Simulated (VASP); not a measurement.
All values below come from LDA (Ceperley-Alder, Perdew-Zunger), VASP's LDA PAW potentials (set 64) (plane waves; VASP).

Input for VASP

**POSCAR**
```
Sn
1
    4.7562880506     0.0000000000     0.0000000000
    0.0000000000     4.7562880506     0.0000000000
    0.0000000000     0.0000000000     6.2271681509
Sn
4
Direct
  0.0000000000   0.0000000000   0.0000000000
  0.5000000000   1.0000000000   0.2500000000
  0.5000000000   0.5000000000   0.5000000000
  0.0000000000   0.5000000000   0.7500000000
```

### KPOINTS
```
kpoints
0
gamma
5 5 4
```

### INCAR
```
# general
SYSTEM               =  Sn
PREC                 =  Accurate
ENCUT                =  500   # plane-wave cut-off (eV)
LREAL                =  .False.   # projection in real space or not
LASPH                =  .True.   # aspherical one-centre terms

# electronic loop
EDIFF                =  1E-6
NELM                 =  100
ALGO                 =  Normal   # blocked Davidson
LMAXMIX              =  4   # l cut-off of mixed one-centre charges

# smearing
ISMEAR               =  0   # Gaussian
SIGMA                =  0.05   # width (eV)

# ions
IBRION               =  2   # conjugate gradients
NSW                  =  30   # most ionic steps
ISIF                 =  3   # ions, shape and volume
EDIFFG               =  -0.01   # ionic stop

# output
LWAVE                =  .False.
LCHARG               =  .False.

# other
LATTICE_CONSTRAINTS  =  .FALSE. .FALSE. .TRUE.
```

POTCAR, in this order: Sn_d (LDA.64 set). Program: vasp_std.

Output

File OUTCAR:
```
 ion  position               nearest neighbor table
   1  0.000  0.000  0.000-   2 2.84   4 2.84   4 2.84   2 2.84
   2  0.500  0.000  0.250-   1 2.84   3 2.84   3 2.84   1 2.84
   3  0.500  0.500  0.500-   2 2.84   4 2.84   2 2.84   4 2.84
   4  0.000  0.500  0.750-   1 2.84   3 2.84   1 2.84   3 2.84
  LATTYP: Found a simple tetragonal cell.
 ALAT       =     4.7562880506
 C/A-ratio  =     1.3092495838
 Subroutine PRICEL returns following result:
  LATTYP: Found a body centered tetragonal cell.
 ALAT       =     4.7562880506
 C/A-ratio  =     1.3092495838
 Subroutine GETGRP returns: Found 16 space group operations
The static configuration has the point symmetry D_2d.
 The point group associated with its full space group is D_4h.
The dynamic configuration has the point symmetry D_2d.
 Subroutine INISYM returns: Found 16 space group operations
 Subroutine IBZKPT returns following result:
 Found     18 irreducible k-points:

 Following reciprocal coordinates:
            Coordinates               Weight
  0.000000  0.000000  0.000000      1.000000
  0.200000  0.000000  0.000000      4.000000
  0.400000  0.000000  0.000000      4.000000
...
```

### OSZICAR
```
       N       E                     dE             d eps       ncg     rms          rms(c)
DAV:   1     0.543967283807E+03    0.54397E+03   -0.28488E+04  1196   0.240E+03
DAV:   2     0.552099872090E+02   -0.48876E+03   -0.48484E+03  1188   0.588E+02
DAV:   3    -0.149643051668E+02   -0.70174E+02   -0.69632E+02  1414   0.204E+02
DAV:   4    -0.179197358776E+02   -0.29554E+01   -0.29526E+01  1303   0.488E+01
DAV:   5    -0.180211947956E+02   -0.10146E+00   -0.10145E+00  1818   0.870E+00    0.441E+00
DAV:   6    -0.178637300465E+02    0.15746E+00   -0.86188E-02  1484   0.280E+00    0.253E+00
DAV:   7    -0.177833792320E+02    0.80351E-01   -0.14956E-01  1240   0.273E+00    0.204E-01
DAV:   8    -0.177847694623E+02   -0.13902E-02   -0.13135E-02  1437   0.117E+00    0.867E-02
DAV:   9    -0.177849451122E+02   -0.17565E-03   -0.46634E-04  1679   0.135E-01    0.305E-02
DAV:  10    -0.177849388871E+02    0.62251E-05   -0.47723E-05  1476   0.620E-02    0.747E-03
DAV:  11    -0.177849396825E+02   -0.79537E-06   -0.33040E-06  1081   0.135E-02
   1 F= -.17784940E+02 E0= -.17784935E+02  d E =-.177849E+02
       N       E                     dE             d eps       ncg     rms          rms(c)
DAV:   1    -0.178084923658E+02   -0.23553E-01   -0.57868E-01  1378   0.871E+00    0.828E-01
DAV:   2    -0.177921846218E+02    0.16308E-01   -0.46657E-02  1380   0.317E+00    0.409E-01
DAV:   3    -0.177868858019E+02    0.52988E-02   -0.13871E-02  1559   0.158E+00    0.906E-02
DAV:   4    -0.177866782788E+02    0.20752E-03   -0.19608E-03  1374   0.440E-01    0.212E-02
DAV:   5    -0.177866766212E+02    0.16576E-05   -0.12731E-04  1494   0.104E-01    0.118E-02
DAV:   6    -0.177866765980E+02    0.23232E-07   -0.13557E-05  1351   0.421E-02    0.555E-03
DAV:   7    -0.177866761804E+02    0.41761E-06   -0.88260E-07   671   0.130E-02
   2 F= -.17786676E+02 E0= -.17786674E+02  d E =-.173650E-02
       N       E                     dE             d eps       ncg     rms          rms(c)
DAV:   1    -0.177965576263E+02   -0.98810E-02   -0.25059E-01  1365   0.576E+00    0.544E-01
DAV:   2    -0.177895066532E+02    0.70510E-02   -0.20176E-02  1359   0.210E+00    0.269E-01
DAV:   3    -0.177872124026E+02    0.22943E-02   -0.60535E-03  1546   0.105E+00    0.596E-02
DAV:   4    -0.177871246046E+02    0.87798E-04   -0.87303E-04  1371   0.294E-01    0.142E-02
DAV:   5    -0.177871235363E+02    0.10683E-05   -0.54295E-05  1474   0.690E-02    0.780E-03
DAV:   6    -0.177871235446E+02   -0.83619E-08   -0.61670E-06  1165   0.288E-02
   3 F= -.17787124E+02 E0= -.17787122E+02  d E =-.218386E-02
       N       E                     dE             d eps       ncg     rms          rms(c)
DAV:   1    -0.178245674829E+02   -0.37444E-01   -0.10080E+00  1365   0.115E+01    0.109E+00
DAV:   2    -0.177959948787E+02    0.28573E-01   -0.81448E-02  1359   0.417E+00    0.541E-01
DAV:   3    -0.177867316441E+02    0.92632E-02   -0.24152E-02  1536   0.209E+00    0.120E-01
DAV:   4    -0.177863661301E+02    0.36551E-03   -0.34024E-03  1361   0.580E-01    0.278E-02
DAV:   5    -0.177863640012E+02    0.21289E-05   -0.22373E-04  1469   0.137E-01    0.155E-02
DAV:   6    -0.177863639986E+02    0.26221E-08   -0.23340E-05  1336   0.546E-02    0.706E-03
DAV:   7    -0.177863633634E+02    0.63521E-06   -0.15425E-06   683   0.161E-02
   4 F= -.17786363E+02 E0= -.17786363E+02  d E =-.142368E-02
       N       E                     dE             d eps       ncg     rms          rms(c)
DAV:   1    -0.178112705561E+02   -0.24907E-01   -0.64887E-01  1365   0.939E+00    0.869E-01
DAV:   2    -0.177932780692E+02    0.17992E-01   -0.52175E-02  1359   0.338E+00    0.430E-01
DAV:   3    -0.177873771135E+02    0.59010E-02   -0.15844E-02  1536   0.168E+00    0.947E-02
DAV:   4    -0.177871532707E+02    0.22384E-03   -0.22752E-03  1353   0.478E-01    0.235E-02
DAV:   5    -0.177871487014E+02    0.45693E-05   -0.14355E-04  1491   0.115E-01    0.126E-02
DAV:   6    -0.177871487698E+02   -0.68354E-07   -0.16273E-05  1306   0.479E-02    0.637E-03
DAV:   7    -0.177871481285E+02    0.64126E-06   -0.11457E-06   600   0.160E-02
   5 F= -.17787148E+02 E0= -.17787147E+02  d E =-.220845E-02
```

File OUTCAR:
```
------------------------ aborting loop because EDIFF is reached ----------------------------------------
  FORCE on cell =-STRESS in cart. coord.  units (eV):
  Direction    XX          YY          ZZ          XY          YZ          ZX
  --------------------------------------------------------------------------------------
  Total       -1.5436058     -1.5436058      0.0154559      0.0000000      0.0000000      0.0000000
  in kB      -17.7349191    -17.7349191      0.1775768      0.0000000      0.0000000      0.0000000
  external PRESSURE =     -11.7640871 kB  Pullay stress =       0.0000000 kB
  volume of cell :      139.45
      direct lattice vectors                 reciprocal lattice vectors
     4.756288051  0.000000000  0.000000000     0.210247989  0.000000000  0.000000000
     0.000000000  4.756288051  0.000000000     0.000000000  0.210247989  0.000000000
     0.000000000  0.000000000  6.164267395     0.000000000  0.000000000  0.162225279
 POSITION                                       TOTAL-FORCE (eV/Angst)
 -----------------------------------------------------------------------------------
      0.00000      0.00000      0.00000         0.000000      0.000000     -0.000000
      2.37814      0.00000      1.54107         0.000000      0.000000     -0.000000
      2.37814      2.37814      3.08213        -0.000000     -0.000000     -0.000000
      0.00000      2.37814      4.62320        -0.000000     -0.000000      0.000000
 -----------------------------------------------------------------------------------
    total drift:                                0.000000      0.000000      0.000000
  FREE ENERGIE OF THE ION-ELECTRON SYSTEM (eV)
  ---------------------------------------------------
  free  energy   TOTEN  =       -17.7871481285 eV

  energy  without entropy=      -17.7871457118  energy(sigma->0) =      -17.78714692

 reached required accuracy - stopping structural energy minimisation
```
(Selected blocks of OUTCAR.)

**CONTCAR**
```
Sn
   1.00000000000000
     4.7562880506000003    0.0000000000000000    0.0000000000000000
     0.0000000000000000    4.7562880506000003    0.0000000000000000
     0.0000000000000000    0.0000000000000000    6.1642673950055862
  Sn
     4
Direct
     0.0000000000000000    0.0000000000000000    0.0000000000000000
     0.5000000000000000    0.0000000000000000    0.2500000000000000
     0.5000000000000000    0.5000000000000000    0.5000000000000000
     0.0000000000000000    0.5000000000000000    0.7500000000000000
```

The compound is Sn in the diamond structure, grey tin, stable below 13 °C. This cell is a film stretched in the plane: both in-plane edges are held at 4.756 Å, against 4.588 Å in the unstrained cubic crystal, and only c relaxes. The 5×5×4 mesh is coarse for a crystal with almost no gap, so the relaxed c and the stress may shift on a denser one. Symmetry was kept, so distortions that lower it aren't found.
